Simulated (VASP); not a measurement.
Data:

```xyz
4
Lattice="3.7138 0.0000 0.0000 0.0000 3.7138 0.0000 0.0000 0.0000 3.7138" Properties=species:S:1:pos:R:3 pbc="T T T"
Cu     0.0000     1.8569     1.8569
Cu     1.8569     0.0000     1.8569
Cu     1.8569     1.8569     0.0000
Au     0.0000     0.0000     0.0000
```

Method: PBEsol GGA, VASP's PBE PAW potentials (set 64) (plane waves; VASP 6.6.1). Numerical set-up: 480 eV cut-off, 8×8×8 Γ-centred mesh, first-order Methfessel-Paxton smearing of 0.10 eV, potentials Cu Au.

Each relaxation starts from this cell; other phases were not tried.

Task: The cell is relaxed at 15 GPa. What happens?

Result: The volume per atom goes from 12.81 to 11.91 Å³ (-7.0 %), and the cell becomes a = 3.625 Å, b = 3.625 Å, c = 3.625 Å, α = 90.00°, β = 90.00°, γ = 90.00°, space group Pm-3m.

Task: The cell is relaxed at 20 GPa. What happens?

Result: The volume per atom goes from 12.81 to 11.67 Å³ (-8.8 %), and the cell becomes a = b = c = 3.6009 Å, α = β = γ = 90.00°, space group Pm-3m.

Failed runs are left out, and for metals the shear rows, which the mesh's noise covers.

The compound is Cu3Au in the L1_2 structure.
